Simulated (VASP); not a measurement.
The cell holds one CsI (CsCl type) (110) slab, with vacuum along c, ions free to move until forces fall under 0.03 eV/Å, no reconstruction beyond this cell, dipole correction on. Ionisation potential and electron affinity count from the cell's own band edges, surface states included.

Consider the following.

```
CsI
1.0
    4.67093     0.00000     0.00000
    0.00000     6.60570     0.00000
    0.00000     0.00000    25.23984
Cs I
3 3
Cartesian
  0.00000   3.30285   9.38065
  0.00000   0.00000  12.61992
  0.00000   3.30285  15.85919
  2.33547   0.00000   9.29586
  2.33547   3.30285  12.61992
  2.33547   0.00000  15.94398
```

The numbers are results of PBE GGA, VASP's PBE PAW potentials (set 64) (plane waves; VASP), not measurements. Numerical set-up: 400 eV cut-off, 5×3×1 Γ-centred mesh, Gaussian smearing of 0.050 eV, potentials Cs_sv I.

Slab and bulk use different k-meshes, so the surface energy is good to a few per cent at best. Unless said otherwise, spin-orbit coupling is left out, though it shifts the bands of the heavy elements here.

```
Property                      Value
------------------------  ---------
surface energy            0.11 J/m²
ionisation potential        4.91 eV
electron affinity           1.66 eV
band gap (on the k-mesh)    3.25 eV
```

The cell is a thin slab with vacuum, built from CsI (CsCl type): (110) face.
